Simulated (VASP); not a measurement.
Here is a VASP 6.6.1 calculation.

The input INCAR:

```
PREC = Accurate
ENCUT = 520
EDIFF = 1E-6
ISMEAR = 0
SIGMA = 0.1
LREAL = F
LASPH = T
NELM = 80
ALGO = Fast
ISIF = 2
LWAVE = F
LCHARG = T
GGA = PE
LELF = T
LVHAR = T
NBANDS = 19
```

KPOINTS

```
regular mesh
0
Gamma
  14 14 14
```

POSCAR

```
LaIn
1.0
    0.0000000000      3.3114959655      3.3114959655
    3.3114959655      0.0000000000      3.3114959655
    3.3114959655      3.3114959655      0.0000000000
La In
1 1
Direct
    0.5000000000      0.5000000000      0.5000000000
    0.0000000000      0.0000000000      0.0000000000
```

Potentials or basis: VASP PAW PBE potentials, release 64 (La, In_d).

Launch:

```sh
$ cat potpaw_PBE.64/La/POTCAR potpaw_PBE.64/In_d/POTCAR > POTCAR
$ mpirun -np 1 vasp_std > vasp.out
```

Task: Estimate the band gap on the k mesh.

Result: None (metal or under the smearing width).

Task: Predict the pressure.

Result: -0.1 GPa.

Spin-orbit coupling is left out, which matters for the levels of La.

Time and hardware: the PBE single point behind this (2 atoms in its input) needed 3.5 min of wall time on one MPI rank of Intel Xeon 6975P-C (Granite Rapids). The host was shared with other jobs, which can slow a run.
